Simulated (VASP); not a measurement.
OSZICAR of a VASP run on Ga8As7Sb (ordered alloy cell):

### OSZICAR
```
       N       E                     dE             d eps       ncg     rms          rms(c)
DAV:   1     0.194974281204E+04    0.19497E+04   -0.17236E+01  1784   0.284E+01    0.355E+00
DAV:   2     0.194952184301E+04   -0.22097E+00   -0.10362E+01  1384   0.128E+01    0.723E+00
DAV:   3     0.194920677115E+04   -0.31507E+00   -0.50270E-01  1874   0.364E+00    0.785E+00
DAV:   4     0.195197839021E+04    0.27716E+01   -0.27835E-01  1406   0.159E+00    0.597E+00
DAV:   5     0.195439059519E+04    0.24122E+01   -0.58281E-01  1394   0.258E+00    0.390E+00
DAV:   6     0.195488238878E+04    0.49179E+00   -0.13795E-01  1470   0.115E+00    0.351E+00
DAV:   7     0.195516871482E+04    0.28633E+00   -0.18204E-02  1550   0.452E-01    0.306E+00
DAV:   8     0.195551872320E+04    0.35001E+00   -0.17118E-02  1464   0.422E-01    0.217E+00
DAV:   9     0.195559600468E+04    0.77281E-01   -0.35310E-03  1994   0.196E-01    0.205E+00
DAV:  10     0.195536560340E+04   -0.23040E+00   -0.52849E-03  1442   0.290E-01    0.217E+00
DAV:  11     0.195653647064E+04    0.11709E+01   -0.54292E-02  1500   0.118E+00    0.716E-01
DAV:  12     0.195712955523E+04    0.59308E+00   -0.38152E-02  1528   0.905E-01    0.473E-01
DAV:  13     0.195695528499E+04   -0.17427E+00   -0.48521E-03  1564   0.339E-01    0.318E-01
DAV:  14     0.195696175625E+04    0.64713E-02   -0.52245E-04  1618   0.144E-01    0.260E-01
DAV:  15     0.195682812168E+04   -0.13363E+00   -0.68858E-04  1488   0.120E-01    0.147E-01
DAV:  16     0.195678579590E+04   -0.42326E-01   -0.18107E-04  1542   0.581E-02    0.305E-02
DAV:  17     0.195675784351E+04   -0.27952E-01   -0.10648E-04  1470   0.363E-02    0.685E-03
DAV:  18     0.195675647662E+04   -0.13669E-02   -0.18477E-05  1564   0.203E-02    0.113E-02
DAV:  19     0.195675465815E+04   -0.18185E-02   -0.51162E-06  1130   0.693E-03    0.436E-03
DAV:  20     0.195674702303E+04   -0.76351E-02   -0.17291E-06   892   0.831E-03    0.106E-02
DAV:  21     0.195675107337E+04    0.40503E-02   -0.15445E-06   946   0.529E-03    0.481E-03
DAV:  22     0.195675086315E+04   -0.21021E-03   -0.32030E-07   814   0.295E-03    0.376E-03
DAV:  23     0.195675051628E+04   -0.34687E-03   -0.19092E-07   802   0.193E-03    0.285E-03
DAV:  24     0.195675104217E+04    0.52588E-03   -0.11303E-07   814   0.190E-03    0.127E-03
DAV:  25     0.195675096148E+04   -0.80681E-04   -0.73121E-08   814   0.139E-03    0.722E-04
DAV:  26     0.195675063067E+04   -0.33082E-03   -0.32636E-08   808   0.949E-04    0.101E-03
DAV:  27     0.195675117997E+04    0.54931E-03   -0.26778E-08   796   0.953E-04    0.163E-04
DAV:  28     0.195675115577E+04   -0.24201E-04   -0.12904E-08   796   0.637E-04    0.411E-05
DAV:  29     0.195675111476E+04   -0.41012E-04   -0.55642E-09   790   0.367E-04    0.357E-05
DAV:  30     0.195675111296E+04   -0.17972E-05   -0.30779E-09   796   0.282E-04    0.477E-05
DAV:  31     0.195675112826E+04    0.15295E-04   -0.16791E-09   784   0.190E-04    0.130E-04
DAV:  32     0.195675113386E+04    0.56053E-05   -0.81717E-10   796   0.146E-04    0.708E-05
DAV:  33     0.195675111342E+04   -0.20441E-04   -0.40641E-10   796   0.973E-05    0.265E-05
DAV:  34     0.195675109002E+04   -0.23408E-04   -0.22111E-10   796   0.727E-05    0.262E-05
DAV:  35     0.195675108883E+04   -0.11831E-05   -0.95156E-11   796   0.475E-05    0.291E-05
DAV:  36     0.195675109598E+04    0.71442E-05   -0.73766E-11   796   0.414E-05    0.391E-05
DAV:  37     0.195675111383E+04    0.17849E-04   -0.63413E-11   796   0.323E-05    0.410E-05
DAV:  38     0.195675111696E+04    0.31369E-05   -0.32324E-11   796   0.243E-05    0.487E-05
DAV:  39     0.195675111157E+04   -0.53933E-05   -0.12676E-12   796   0.184E-05    0.435E-05
DAV:  40     0.195675110864E+04   -0.29332E-05    0.22282E-12   796   0.168E-05    0.363E-05
DAV:  41     0.195675109920E+04   -0.94409E-05    0.23005E-11   796   0.155E-05    0.300E-05
DAV:  42     0.195675109850E+04   -0.69063E-06   -0.75567E-12   796   0.115E-05
   1 F= 0.19567511E+04 E0= 0.19567511E+04  d E =-.144323E-14
```

Question: Which electronic solver shows in the log?

Answer: It is blocked Davidson (ALGO = Normal, or the opening steps of other solvers). The INCAR had ALGO = Normal.

Question: Can the final energy be trusted as converged?

Answer: Self-consistency was reached. It stopped with EDIFF = 1E-6, NELM = 200 (modified Becke-Johnson potential (mBJ), plane waves, VASP's PBE PAW potentials (set 64)). mBJ is a potential without an energy functional, so only the levels count.

The cell's shape comes from a PBE relaxation.
